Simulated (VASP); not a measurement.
OSZICAR of a VASP run on BaCd2P2 (space group P-3m1):

### OSZICAR
```
       N       E                     dE             d eps       ncg     rms          rms(c)
DAV:   1     0.251334999520E+03    0.25133E+03   -0.18451E+04   624   0.126E+03
DAV:   2    -0.342080949912E+01   -0.25476E+03   -0.24936E+03   698   0.318E+02
DAV:   3    -0.186148501537E+02   -0.15194E+02   -0.15113E+02   810   0.768E+01
DAV:   4    -0.189440005442E+02   -0.32915E+00   -0.32890E+00   894   0.887E+00
DAV:   5    -0.189474086689E+02   -0.34081E-02   -0.34075E-02   836   0.888E-01    0.884E+00
DAV:   6    -0.171361019186E+02    0.18113E+01   -0.62494E+00   686   0.189E+01    0.736E+00
DAV:   7    -0.171203404024E+02    0.15762E-01   -0.12343E+00   694   0.527E+00    0.420E+00
DAV:   8    -0.171184551654E+02    0.18852E-02   -0.11432E-01   782   0.306E+00    0.664E-01
DAV:   9    -0.171166815479E+02    0.17736E-02   -0.24421E-02   716   0.139E+00    0.141E-01
DAV:  10    -0.171172562493E+02   -0.57470E-03   -0.22759E-03   704   0.275E-01    0.105E-01
DAV:  11    -0.171175366748E+02   -0.28043E-03   -0.42894E-04   764   0.114E-01    0.434E-02
DAV:  12    -0.171176227120E+02   -0.86037E-04   -0.10287E-04   666   0.588E-02    0.216E-02
DAV:  13    -0.171176292859E+02   -0.65739E-05   -0.13985E-05   750   0.202E-02    0.782E-03
DAV:  14    -0.171176294606E+02   -0.17471E-06   -0.14322E-06   496   0.643E-03
   1 F= -.17117629E+02 E0= -.17117629E+02  d E =-.139751E-14
```

Q: Which electronic solver shows in the log?

A: It is blocked Davidson (ALGO = Normal, or the opening steps of other solvers). The INCAR had ALGO = Normal.

Q: Can the final energy be trusted as converged?

A: The run converged. It stopped with EDIFF = 1E-6, NELM = 100 (PBE GGA, plane waves, VASP's PBE PAW potentials (set 64)).

The structure comes from a computed database's BaCd2P2 entry (P-3m1); how it stands against other phases isn't given here. It was relaxed first.
